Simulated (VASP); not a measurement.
Consider the following.

```xyz
4
Lattice="3.4234 0.0000 0.0000 0.0000 3.4234 0.0000 0.0000 0.0000 3.4234" Properties=species:S:1:pos:R:3 pbc="T T T"
Fe     0.0000     0.0000     0.0000
Ni     0.0000     1.7117     1.7117
Ni     1.7117     0.0000     1.7117
Ni     1.7117     1.7117     0.0000
```
Starting moments (μB, in the order of the record's atoms Fe Ni Ni Ni): 2.7 0.6 0.6 0.6.

These are LDA (Ceperley-Alder, Perdew-Zunger), VASP's LDA PAW potentials (set 64) (plane waves; VASP) values and carry that method's errors. Run with 500 eV cut-off, 9×9×9 Γ-centred mesh, first-order Methfessel-Paxton smearing of 0.10 eV, potentials Fe Ni.

Problem. The ions, cell shape and volume at an external pressure of 10.0 GPa are relaxed. Which structure does the run end with?

Solution. 
```xyz
4
Lattice="3.4035 0.0000 0.0000 0.0000 3.4035 0.0000 0.0000 0.0000 3.4035" Properties=species:S:1:pos:R:3 pbc="T T T"
Fe     0.0000     0.0000     0.0000
Ni     0.0000     1.7018     1.7018
Ni     1.7018     0.0000     1.7018
Ni     1.7018     1.7018     0.0000
```
Space group Pm-3m (221), at a tolerance of 0.03 Å. The cell ends with 4.41 μB, on the sites 2.64 0.57 0.57 0.57 μB.

Problem. How do energy and volume change from the first to the last step?

Solution. The energy (σ→0) changes by +8.0 meV/atom and the volume by -1.7 %, in 3 ionic steps.

| step | E(σ→0) (eV) | max force (eV/Å) | pressure (GPa) | volume (Å³) |
|---|---|---|---|---|
| 1 | -29.1852 | 0.000 | 4.97 | 40.12 |
| 2 | -29.0542 | 0.000 | 18.96 | 38.32 |
| 3 | -29.1532 | 0.000 | 10.10 | 39.43 |

The compound is Ni3Fe in the L1_2 structure. This run relaxes it under an external pressure of 10 GPa. Symmetry was kept, so distortions that lower it aren't found.
